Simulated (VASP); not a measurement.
Data:

```
MnSb
1.0
    1.95153    -3.38015     0.00000
    1.95153     3.38015     0.00000
    0.00000     0.00000     5.28604
Mn Sb
2 2
Direct
  0.00000   0.00000   0.50000
  0.00000   0.00000   0.00000
  0.33333   0.66667   0.25000
  0.66667   0.33333   0.75000
```
Starting moments (μB, in the order of the record's atoms Mn Mn Sb Sb): 2.1 2.1 -0.1 -0.1.

The numbers are results of LDA (Ceperley-Alder, Perdew-Zunger), VASP's LDA PAW potentials (set 64) (plane waves; VASP 6.6.1), not measurements. Numerical set-up: 500 eV cut-off, 9×9×6 Γ-centred mesh, first-order Methfessel-Paxton smearing of 0.10 eV, potentials Mn_pv Sb.

Energy and stress use the plane-wave basis of the starting cell.

Task: The ions, cell shape and volume at an external pressure of 5.0 GPa are relaxed. Predict the relaxed structure.

Result: 
```
MnSb
1.0
    1.92209    -3.32917     0.00000
    1.92209     3.32917     0.00000
    0.00000     0.00000     5.20968
Mn Sb
2 2
Cartesian
  0.00000   0.00000   2.60484
  0.00000   0.00000   0.00000
  1.92209   1.10972   1.30242
  1.92209  -1.10972   3.90726
```
Space group P6_3/mmc (194), at a tolerance of 0.03 Å. The cell ends with 3.75 μB, on the sites 1.89 1.89 -0.07 -0.07 μB.

Task: How do energy and volume change from the first to the last step?

Result: The energy (σ→0) changes by +12.8 meV/atom and the volume by -4.4 %, in 3 ionic steps.

The compound is MnSb in the NiAs type structure. This run relaxes it under an external pressure of 5 GPa. Symmetry was kept, so distortions that lower it aren't found.
